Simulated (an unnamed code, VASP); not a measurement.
**PbO: VASP beside the unnamed code**

Wanted: the spread between two codes on one cell, functional and k mesh. The cell is generated by rule, not measured, and may not be a known phase. The cell is taken from a series of runs on this material, whose earlier steps may have relaxed or scaled it; both programs get it as it stands.

Main program and level: unnamed code; plane waves, with VASP 6.6.1 beside it; zone-centre phonons at LDA.

The structure was built from a prototype and need not be the compound's stable phase.

## Step 1: Starting point

Symmetry: Cmmm, No. 65, orthorhombic system. The conventional cell has a = 6.249 Å, b = 6.500 Å, c = 3.090 Å, α = 90.00°, β = 90.00°, γ = 90.00°. Nearest to Pb lie 4 O at 2.53 Å. Nearest to O lie 4 Pb at 2.53 Å. Farther neighbours and most contacts between anions are not listed.

## Step 2: unnamed code: zone-centre phonons, LDA

The unnamed code runs on its default PAW (the set named soft_2) files.

Second derivatives magnify differences that forces hide, and they need a tight electronic threshold.

The input, input.yaml:

```yaml
crystal:
  lattice:
    - [3.1246322973, -3.2499180575, 0.0]
    - [3.1246322973, 3.2499180575, 0.0]
    - [0.0, 0.0, 3.0899409823]
  atoms:
    - { symbol: Pb, position: [0.2400530478, 0.2400530478, 0.0] }
    - { symbol: Pb, position: [0.7599469522, 0.7599469522, 0.0] }
    - { symbol: O, position: [0.2050708512, 0.7949291488, 0.5] }
    - { symbol: O, position: [0.7949291488, 0.2050708512, 0.5] }
kpoints:
  mp_grid: { grid: [10, 10, 14] }
hamiltonian:
  xc: lda
scf:
  occupations: { method: fixed }
output:
  eigenvalues: true
phonons:
  method: dfpt
```

Started as:

```console
> dft run input.yaml --threads 4 --pin off --max-ram 7168MiB --backend cpu --events-out ev --progress --plain --runs-dir out
```

Numbers of over 12 decimals in the logs are rounded to 6 here.

The log of the run:

```text
zone centre: on kpoints.mp_grid the ground state, and the responses unless they are solved on pairs of k-points, stand on 416 of the mesh's 1400 k-points, reduced under 2 symmetry operations, with k and −k counted as one. Each operation leaves every solved displacement unchanged or reverses it
Engine: dft, aarch64-unknown-linux-gnu
Pseudopotentials: kind: paw
Pseudopotential: Pb, paw, valence charge 14, recommended cutoff 420 eV (normal), Pb.paw
Pseudopotential: O, paw, valence charge 6, recommended cutoff 420 eV (normal), O.paw
Functional definition: SPW92
  exchange = slater_x
  correlation = pw_c
Crystal: 4 atoms, lattice volume = 62.755 Å³
Basis set: ecut = 420 eV, 1227 PW (Γ), exchange–correlation on 64×64×48 points (8 copies of the dense FFT grid, shifted against one another)
Bands: 24, of which v1, the nominal top of the filled ones, is band 20 counted from 1 (19 counted from 0)
Symmetry: 8 space group operations
k-points: 416 of 1400 (irreducible under 2 space group operations, time reversal used)
Non-local potential: Pb, projectors of the file, l = 0: 2, l = 1: 2, l = 2: 2, l = 3: 2
Non-local potential: O, projectors of the file, l = 0: 2, l = 1: 2, l = 2: 1
PAW form: soft (Blöchl's): semilocal exchange-correlation on the pseudo side does not see the compensation charge
PAW frozen core: Pb, regenerated for the run's functional, and the local potential with it (the file was generated under x = pbe(κ = 0.804, μ = 0.219515), c = pbe(β = 0.066725))
PAW frozen core: O, regenerated for the run's functional, and the local potential with it (the file was generated under x = pbe(κ = 0.804, μ = 0.219515), c = pbe(β = 0.066725))
PAW one-centre angular grid: Pb, 590 points (default); XC on 64 Gauss nodes
PAW one-centre angular grid: O, 110 points (default); XC on 64 Gauss nodes
Initial density: superposition of atomic densities (neutral atoms: chi_scale 0, normalization atom), corrected by the library's trained network
Initial wavefunctions: pseudopotential atomic-orbital guess
Functional: x = slater, c = lda
SCF iter   1: F=—  HF=-24312.849070 eV  |F-HF|=—  |Δ(HF+E_count)|=         —  Δρ=1.56e-2  dr2=1.52e-1  ethr=1.77e-3  ⟨swp⟩=5.0  Hψ=38917  notcnv=0  defer=760
preconditioner: auto → Resta (q_TF=auto, 2.531 Å⁻¹)  ε∞=4.9  [insulator: Δε(μ)=0.107 eV  Ē_g=15.047 eV  n_scr=18 (ndim 8)  ℏωp=29.6 eV  f_vac=0.000  ε∞_Penn≈4.9]
SCF iter   2: F=—  HF=-24312.822693 eV  |F-HF|=—  |Δ(HF+E_count)|=   2.64e-2  Δρ=7.46e-3  dr2=2.49e-2  ethr=3.79e-4  ⟨swp⟩=2.0  Hψ=16330  notcnv=0  defer=799
SCF iter   3: F=—  HF=-24312.817375 eV  |F-HF|=—  |Δ(HF+E_count)|=   5.32e-3  Δρ=2.03e-3  dr2=1.80e-3  ethr=6.23e-5  ⟨swp⟩=2.0  Hψ=14068  notcnv=0  defer=824
SCF iter   4: F=—  HF=-24312.816696 eV  |F-HF|=—  |Δ(HF+E_count)|=   6.79e-4  Δρ=2.88e-4  dr2=4.37e-5  ethr=4.50e-6  ⟨swp⟩=2.2  Hψ=18507  notcnv=0  defer=832
SCF iter   5: F=—  HF=-24312.816686 eV  |F-HF|=—  |Δ(HF+E_count)|=   9.99e-6  Δρ=4.38e-5  dr2=1.43e-6  ethr=1.09e-7  ⟨swp⟩=2.0  Hψ=13247  notcnv=0  defer=721
SCF iter   6: F=—  HF=-24312.816685 eV  |F-HF|=—  |Δ(HF+E_count)|=   7.23e-7  Δρ=1.15e-5  dr2=7.67e-8  ethr=3.57e-9  ⟨swp⟩=2.0  Hψ=18001  notcnv=0  defer=624
SCF iter   7: F=—  HF=-24312.816685 eV  |F-HF|=—  |Δ(HF+E_count)|=   1.22e-8  Δρ=1.79e-6  dr2=2.27e-9  ethr=1.92e-10  ⟨swp⟩=2.4  Hψ=15279  notcnv=0  defer=624
SCF iter   8: F=—  HF=-24312.816685 eV  |F-HF|=—  |Δ(HF+E_count)|=  3.13e-10  Δρ=4.15e-7  dr2=1.40e-10  ethr=5.67e-12  ⟨swp⟩=2.4  Hψ=18281  notcnv=0  defer=624
SCF iter   9: F=-24312.816685 eV  HF=-24312.816685 eV  |F-HF|=0.00e0  |Δ(HF+E_count)|=  2.55e-11  Δρ=9.46e-8  dr2=6.33e-12  ethr=1.00e-12  ⟨swp⟩=10.0  Hψ=66719  notcnv=0
SCF 1 converged in 9 iterations: F = -24312.816685 eV  dr2 = 6.33e-12
  greatest PAW one-centre occupation: 0.982 electrons in one spin orbital (limit 2), on the Pb atom at site 1 (counted from 0), in its partial waves of l = 2
DFPT response loops at Γ: preconditioner auto → none (the input reference at scf.mixing.eps_inf says where Resta's filter doesn't serve); β = 0.50; Broyden in place of MSR1
SCF converged after 9 iterations
Free energy (F): -24312.816685 eV
Harris-Foulkes:  -24312.816685 eV  (|F-HF|=0.00e0)
Internal energy: -24312.816685 eV  (E = F + TS)
E sigma→0 (E₀):  -24312.816685 eV
Fermi energy:    11.654680 eV
--- Per-component energies (eV) ---
  E_band       = 12.060584
  E_kinetic    = 923.340630
  E_local      = -2250.898755  (includes V_loc(G=0)·N_el)
  E_nonlocal   = 808.660349
  E_hartree    = 862.631387
  E_xc         = -585.800437
  E_vxc        = -456.466887  (∫ρ·V_xc dr)
  E_paw        = -20493.754319  (= ΣΔE_a)
  E_vpaw       = -737.842335  (= ΣTr[D̂ρ^β])
  E_aug_tail   = 0.004852  (compensation charges beyond the density's cutoff)
  E_ewald      = -3577.038807
  E_core_change = 0.038416  (= ΣΔE_core)
  E_smearing   = -0.000000  (= −TS)
  E_closure    = 0.000000  (closes the sum)
  Σ components = -24312.816685   (vs F -24312.816685, Δ=0.00e0)
--- Band table (eV; the first three rows and the last of 416) ---
  k-point 0: bands = [... 16 lower, 9.4681, 9.6413, 9.8650, 10.3578, 14.9742, 15.6749, 19.3028, 20.6640]
  k-point 1: bands = [... 16 lower, 9.4496, 9.6824, 9.9002, 10.2727, 14.9299, 15.5569, 19.3103, 19.7140]
  k-point 2: bands = [... 16 lower, 9.4138, 9.7904, 9.9952, 10.0532, 14.7804, 15.2139, 18.0961, 19.3135]
  k-point 415: bands = [... 16 lower, 6.7138, 7.4242, 10.2905, 10.4818, 14.8436, 15.5090, 15.6347, 15.7263]
--- Phonons (Γ-DFPT): 6 representative perturbations + reference, on 416 of 1400 k-points (Σ response iterations 19) ---
  k mesh reduced under 2 symmetry operations, with k and −k counted as one. Each operation leaves every solved displacement unchanged or reverses it
  ASR residual: 3.358e-5 → 0.000e0 eV/Å²; symmetrization residual: 1.817e-6 eV/Å²
  ASR residual per site (eV/Å²): 5.60e-6 5.60e-6 3.36e-5 3.36e-5
  Γ frequencies (cm⁻¹): -161.61 -122.05 -90.84 -68.87 -66.74 0.00 0.00 0.00 54.12 109.35 130.47 313.35
  non-analytic LO–TO correction: not included (Born effective charges unavailable; polar crystals: no LO–TO splitting at Γ)
```

It took 91 s on 4 threads of Arm Neoverse V2, shared host; peak memory 2.1 GiB.

The column dr2 measures how far the density is from self-consistency, as an energy; F and HF (Harris–Foulkes) agree once it is small.

## Step 3: VASP: zone-centre phonons, LDA

The same cell, functional (in two slightly different forms) and mesh now go to VASP, with its own data sets and cutoff.

Lines of VASP's logs that name or quote its potential files are left out.

The input, INCAR:

```
SYSTEM = PbO
PREC = Accurate
ENCUT = 600
EDIFF = 1E-08
NELM = 120
ISMEAR = 0
SIGMA = 0.01
LREAL = .FALSE.
ALGO = Normal
GGA = PW92
NBANDS = 26
LORBIT = 11
LWAVE = .FALSE.
LCHARG = .FALSE.
ISIF = 2
IBRION = 8
LASPH = .TRUE.
GGA_COMPAT = .FALSE.
KPAR = 2
```

The input, POSCAR:

```
PbO
1.0
    3.1246322973     -3.2499180575      0.0000000000
    3.1246322973      3.2499180575      0.0000000000
    0.0000000000      0.0000000000      3.0899409823
Pb O
2 2
Direct
    0.2400530478      0.2400530478      0.0000000000
    0.7599469522      0.7599469522      0.0000000000
    0.2050708512      0.7949291488      0.5000000000
    0.7949291488      0.2050708512      0.5000000000
```

The input, KPOINTS:

```
Automatic mesh
0
Gamma
10 10 14
0 0 0
```

PAW data sets: Pb_d and O (LDA family, release 64).

Started as:

```console
> mpirun -np 2 vasp_std
```

The log of the run:

```text
[banner, memory and clock lines left out]
running    2 mpi-ranks, on    1 nodes
 distrk:  each k-point on    1 cores,    2 groups
 distr:  one band on    1 cores,    1 groups

 POSCAR found type information on POSCAR PbO
 POSCAR found :  2 types and       4 ions
|                                                                             |
|               ----> ADVICE to this user running VASP <----                  |
|                                                                             |
|     You enforced a specific xc type in the INCAR file but a different       |
|     [... a line on the potential file left out ...]
|     I HOPE YOU KNOW WHAT YOU ARE DOING!                                     |
|                                                                             |

 LDA part: xc-table for (Slater(with rela. corr.)+PW92), standard interpolation
 POSCAR, INCAR and KPOINTS ok, starting setup
 FFT: planning ... GRIDC
 FFT: planning ... GRID_SOFT
 FFT: planning ... GRID
 WAVECAR not read
 entering main loop
       N       E                     dE             d eps       ncg     rms          rms(c)
DAV:   1     0.494811905474E+03    0.49481E+03   -0.22458E+04 12928   0.218E+03
DAV:   2     0.369609171578E+02   -0.45785E+03   -0.44479E+03 13334   0.520E+02
DAV:   3    -0.241003325599E+02   -0.61061E+02   -0.59066E+02 16258   0.201E+02
DAV:   4    -0.267068525609E+02   -0.26065E+01   -0.25961E+01 15282   0.425E+01
DAV:   5    -0.267753989735E+02   -0.68546E-01   -0.68510E-01 15634   0.724E+00    0.114E+01
DAV:   6    -0.231874657664E+02    0.35879E+01   -0.26008E+01 19662   0.393E+01    0.647E+00
DAV:   7    -0.227124936211E+02    0.47497E+00   -0.35440E+00 17698   0.146E+01    0.216E+00
DAV:   8    -0.226693824909E+02    0.43111E-01   -0.79157E-01 14668   0.631E+00    0.122E+00
DAV:   9    -0.226514315677E+02    0.17951E-01   -0.72241E-02 14374   0.175E+00    0.204E-01
DAV:  10    -0.226516615962E+02   -0.23003E-03   -0.57751E-03 17158   0.696E-01    0.116E-01
DAV:  11    -0.226514903263E+02    0.17127E-03   -0.99583E-04 14964   0.216E-01    0.222E-02
DAV:  12    -0.226514889098E+02    0.14165E-05   -0.32385E-05 14554   0.404E-02    0.516E-03
DAV:  13    -0.226514885619E+02    0.34792E-06   -0.25493E-06 18566   0.223E-02    0.121E-03
DAV:  14    -0.226514885516E+02    0.10291E-07   -0.37581E-07 19512   0.865E-03    0.648E-04
DAV:  15    -0.226514885432E+02    0.83619E-08   -0.59525E-08 13006   0.221E-03
   1 F= -.22651489E+02 E0= -.22651483E+02  d E =-.109047E-04
 Linear response reoptimize wavefunctions to high precision
DAV:   1    -0.226514885442E+02   -0.96770E-09   -0.11497E-08 14730   0.831E-04
DAV:   2    -0.226514885442E+02   -0.20009E-10   -0.18574E-10  6858   0.116E-04
 Linear response DOF=           6
 Linear response progress:
  Degree of freedom:   1/  6
       N       E                     dE             d eps       ncg     rms          rms(c)
RMM:   1    -0.342281023901E+00   -0.34228E+00   -0.12282E-01 18112   0.518E+00
RMM:   2    -0.344999912920E+00   -0.27189E-02   -0.22315E-02 20217   0.116E+00    0.574E-02
RMM:   3    -0.344842768095E+00    0.15714E-03   -0.24864E-03 21987   0.404E-01    0.312E-02
RMM:   4    -0.344499623051E+00    0.34315E-03   -0.33832E-04 21704   0.146E-01    0.112E-02
RMM:   5    -0.344472429585E+00    0.27193E-04   -0.55734E-05 22423   0.560E-02    0.615E-03
RMM:   6    -0.344485138713E+00   -0.12709E-04   -0.84418E-06 21101   0.233E-02    0.238E-03
RMM:   7    -0.344482262687E+00    0.28760E-05   -0.95293E-07 22188   0.865E-03    0.102E-03
RMM:   8    -0.344484645447E+00   -0.23828E-05   -0.26615E-07 20642   0.371E-03    0.340E-04
RMM:   9    -0.344487587857E+00   -0.29424E-05   -0.11965E-08 22509   0.182E-03    0.686E-05
RMM:  10    -0.344488079618E+00   -0.49176E-06   -0.43657E-08 20666   0.965E-04    0.411E-05
RMM:  11    -0.344488122081E+00   -0.42463E-07   -0.31456E-08 22515   0.580E-04    0.156E-05
RMM:  12    -0.344488188122E+00   -0.66041E-07   -0.62131E-08 23253   0.368E-04    0.699E-06
RMM:  13    -0.344488206593E+00   -0.18472E-07   -0.56689E-08 21180   0.266E-04    0.285E-06
RMM:  14    -0.344488183533E+00    0.23060E-07   -0.63169E-08 23650   0.219E-04    0.182E-06
RMM:  15    -0.344488190740E+00   -0.72066E-08   -0.66790E-08 21862   0.192E-04    0.843E-07
 first order change of Fermi-energy  -0.69419E+00
 force on displaced ion       1 direction 1 :  -6.428  -0.000   0.000
 Linear response progress:
  Degree of freedom:   2/  6
       N       E                     dE             d eps       ncg     rms          rms(c)
RMM:   1    -0.342231407593E+00   -0.34223E+00   -0.13049E-01 30481   0.511E+00
RMM:   2    -0.344280771379E+00   -0.20494E-02   -0.20150E-02 33530   0.114E+00    0.447E-02
RMM:   3    -0.344272463563E+00    0.83078E-05   -0.23801E-03 37087   0.381E-01    0.310E-02
RMM:   4    -0.344135827345E+00    0.13664E-03   -0.31287E-04 36858   0.135E-01    0.158E-02
RMM:   5    -0.343962838910E+00    0.17299E-03   -0.41796E-05 36724   0.554E-02    0.438E-03
RMM:   6    -0.343977281404E+00   -0.14442E-04   -0.24642E-05 37790   0.208E-02    0.213E-03
RMM:   7    -0.343988107282E+00   -0.10826E-04   -0.22186E-06 36617   0.776E-03    0.746E-04
RMM:   8    -0.343985913551E+00    0.21937E-05   -0.24054E-06 37284   0.354E-03    0.380E-04
RMM:   9    -0.343990125498E+00   -0.42119E-05   -0.92049E-07 37151   0.159E-03    0.718E-05
RMM:  10    -0.343990913158E+00   -0.78766E-06    0.71527E-09 37643   0.859E-04    0.187E-05
RMM:  11    -0.343990990212E+00   -0.77054E-07   -0.77230E-08 38181   0.497E-04    0.116E-05
RMM:  12    -0.343991077290E+00   -0.87078E-07   -0.63832E-08 38326   0.315E-04    0.345E-06
RMM:  13    -0.343991110186E+00   -0.32896E-07   -0.36154E-08 38461   0.231E-04    0.128E-06
RMM:  14    -0.343991119653E+00   -0.94668E-08   -0.60481E-08 38527   0.183E-04    0.724E-07
 first order change of Fermi-energy  -0.12797E-04
 force on displaced ion       1 direction 2 :  -0.001  -3.518   0.000
 Linear response progress:
  Degree of freedom:   3/  6
       N       E                     dE             d eps       ncg     rms          rms(c)
RMM:   1    -0.315881711606E+00   -0.31588E+00   -0.12881E-01 28762   0.496E+00
RMM:   2    -0.318821902393E+00   -0.29402E-02   -0.19001E-02 31461   0.110E+00    0.465E-02
RMM:   3    -0.318652844553E+00    0.16906E-03   -0.20327E-03 35145   0.349E-01    0.255E-02
RMM:   4    -0.318162670806E+00    0.49017E-03   -0.22178E-04 34055   0.119E-01    0.494E-03
RMM:   5    -0.318196838901E+00   -0.34168E-04   -0.33520E-05 35261   0.422E-02    0.347E-03
RMM:   6    -0.318185975675E+00    0.10863E-04   -0.80333E-06 35087   0.184E-02    0.899E-04
RMM:   7    -0.318189919721E+00   -0.39440E-05   -0.16446E-06 34787   0.652E-03    0.594E-04
RMM:   8    -0.318191022053E+00   -0.11023E-05   -0.35431E-07 34711   0.251E-03    0.131E-04
RMM:   9    -0.318191106258E+00   -0.84205E-07   -0.22666E-07 35057   0.114E-03    0.417E-05
RMM:  10    -0.318190957319E+00    0.14894E-06   -0.11840E-07 35544   0.632E-04    0.188E-05
RMM:  11    -0.318190940547E+00    0.16772E-07   -0.10075E-07 36033   0.397E-04    0.366E-06
RMM:  12    -0.318190888579E+00    0.51968E-07   -0.77405E-08 36638   0.269E-04    0.296E-06
RMM:  13    -0.318190893211E+00   -0.46325E-08   -0.63252E-08 36229   0.204E-04    0.611E-07
 first order change of Fermi-energy   0.41651E-03
 force on displaced ion       1 direction 3 :  -0.002   0.000   2.380
 Linear response progress:
  Degree of freedom:   4/  6
       N       E                     dE             d eps       ncg     rms          rms(c)
RMM:   1    -0.373598717983E+00   -0.37360E+00    0.26778E-01 45093   0.300E+00
RMM:   2    -0.364352764434E+00    0.92460E-02   -0.19966E-02 31962   0.106E+00    0.894E-02
RMM:   3    -0.365336058851E+00   -0.98329E-03   -0.25566E-03 35874   0.303E-01    0.518E-02
RMM:   4    -0.366441065853E+00   -0.11050E-02   -0.49984E-04 34427   0.132E-01    0.120E-02
RMM:   5    -0.366374263819E+00    0.66802E-04   -0.50972E-05 36462   0.576E-02    0.449E-03
RMM:   6    -0.366378157606E+00   -0.38938E-05   -0.73640E-06 37596   0.180E-02    0.191E-03
RMM:   7    -0.366379702943E+00   -0.15453E-05   -0.12315E-06 38351   0.681E-03    0.109E-03
RMM:   8    -0.366381000776E+00   -0.12978E-05   -0.23147E-07 37126   0.313E-03    0.214E-04
RMM:   9    -0.366380384852E+00    0.61592E-06   -0.73409E-08 38456   0.126E-03    0.114E-04
RMM:  10    -0.366381099434E+00   -0.71458E-06   -0.53000E-08 38968   0.493E-04    0.429E-05
RMM:  11    -0.366381174674E+00   -0.75239E-07   -0.26475E-08 40093   0.230E-04    0.152E-05
RMM:  12    -0.366381035810E+00    0.13886E-06   -0.57048E-08 38625   0.137E-04    0.510E-06
RMM:  13    -0.366381104857E+00   -0.69047E-07   -0.60419E-08 39451   0.101E-04    0.164E-06
RMM:  14    -0.366381096712E+00    0.81453E-08   -0.43053E-08 37579   0.846E-05    0.531E-07
 first order change of Fermi-energy   0.15125E-03
 force on displaced ion       3 direction 1 :   0.447   0.001   0.000
 Linear response progress:
  Degree of freedom:   5/  6
       N       E                     dE             d eps       ncg     rms          rms(c)
RMM:   1    -0.373622783665E+00   -0.37362E+00    0.25657E-01 24502   0.302E+00
RMM:   2    -0.364878476754E+00    0.87443E-02   -0.20983E-02 19986   0.101E+00    0.885E-02
RMM:   3    -0.365791831144E+00   -0.91335E-03   -0.29406E-03 21407   0.312E-01    0.553E-02
RMM:   4    -0.366537459681E+00   -0.74563E-03   -0.41621E-04 21763   0.121E-01    0.271E-02
RMM:   5    -0.366831179403E+00   -0.29372E-03   -0.67775E-05 22803   0.544E-02    0.852E-03
RMM:   6    -0.366798443207E+00    0.32736E-04   -0.81703E-06 21510   0.191E-02    0.350E-03
RMM:   7    -0.366801745787E+00   -0.33026E-05   -0.13093E-06 22967   0.798E-03    0.124E-03
RMM:   8    -0.366809604382E+00   -0.78586E-05   -0.23691E-07 22395   0.287E-03    0.580E-04
RMM:   9    -0.366805094757E+00    0.45096E-05   -0.58022E-08 22459   0.140E-03    0.140E-04
RMM:  10    -0.366805023483E+00    0.71273E-07   -0.36089E-08 23220   0.558E-04    0.333E-05
RMM:  11    -0.366805016027E+00    0.74564E-08   -0.34408E-08 23338   0.244E-04    0.109E-05
 first order change of Fermi-energy   0.20966E+00
 force on displaced ion       3 direction 2 :   0.000  -2.993   0.000
 Linear response progress:
  Degree of freedom:   6/  6
       N       E                     dE             d eps       ncg     rms          rms(c)
RMM:   1    -0.360478703503E+00   -0.36048E+00    0.26289E-01 41577   0.299E+00
RMM:   2    -0.351918304392E+00    0.85604E-02   -0.19214E-02 30639   0.981E-01    0.915E-02
RMM:   3    -0.353066903137E+00   -0.11486E-02   -0.26718E-03 34222   0.286E-01    0.532E-02
RMM:   4    -0.354307007865E+00   -0.12401E-02   -0.41442E-04 30994   0.126E-01    0.113E-02
RMM:   5    -0.354222174609E+00    0.84833E-04   -0.51883E-05 35558   0.518E-02    0.434E-03
RMM:   6    -0.354203941473E+00    0.18233E-04   -0.63144E-06 34676   0.168E-02    0.131E-03
RMM:   7    -0.354211284953E+00   -0.73435E-05   -0.94188E-07 37054   0.595E-03    0.665E-04
RMM:   8    -0.354214031708E+00   -0.27468E-05   -0.18568E-07 36157   0.228E-03    0.194E-04
RMM:   9    -0.354211354309E+00    0.26774E-05   -0.83911E-08 36398   0.973E-04    0.602E-05
RMM:  10    -0.354210921877E+00    0.43243E-06   -0.62980E-08 36872   0.381E-04    0.259E-05
RMM:  11    -0.354210907589E+00    0.14288E-07   -0.51617E-08 38233   0.193E-04    0.841E-06
RMM:  12    -0.354211011698E+00   -0.10411E-06   -0.48009E-08 35979   0.115E-04    0.397E-06
RMM:  13    -0.354210987614E+00    0.24084E-07   -0.60297E-08 37642   0.894E-05    0.678E-07
RMM:  14    -0.354211010625E+00   -0.23011E-07   -0.82254E-08 30811   0.775E-05    0.310E-07
RMM:  15    -0.354211004107E+00    0.65181E-08   -0.83289E-08 22630   0.732E-05    0.836E-08
 first order change of Fermi-energy   0.14448E-03
 force on displaced ion       3 direction 3 :   0.000  -0.000   0.775
 Linear response finished
```

[end of part 1 of 2]

[Lines on the potential files, build, host, timing and source positions are cut from VASP's logs without a mark.]

[Logs are printed without paths, hosts, clocks, repeated set-up lines and the standing remarks that a program may print on its own settings, such as how far it seeks lower states.]

[Hosts, paths, dates, database ids (printed as entryN), source tags and the programs' standing remarks are cut or masked in the printed files.]
